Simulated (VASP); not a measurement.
```
CELL_PARAMETERS angstrom
      0.00000     2.23390     2.23390
      2.23390     0.00000     2.23390
      2.23390     2.23390     0.00000
ATOMIC_POSITIONS crystal
  Ta 0.00994 0.00596 0.01941
  C  0.49006 0.49404 0.48059
```

Method: PBE GGA, VASP's PBE PAW potentials (set 64) (plane waves; VASP). Settings: 400 eV cut-off, 10×10×10 Γ-centred mesh, Fermi-Dirac smearing of 0.050 eV, potentials Ta_pv C.

At this cut-off the stress carries a Pulay error, which pulls relaxed volumes low.

### Question
What does the run give for the energy per atom (σ→0), pressure?

### Answer

```yaml
energy per atom (σ→0): -10.999 eV/atom
pressure: 6.41 GPa
```

Only differences to runs with the same potentials and settings are physical.

The structure comes from a computed database's TaC entry; how it stands against other phases isn't given here. The cell was not relaxed at this level, atoms are displaced from their ideal sites. The electron count is odd and the run is not spin-polarised, which forces a metal.
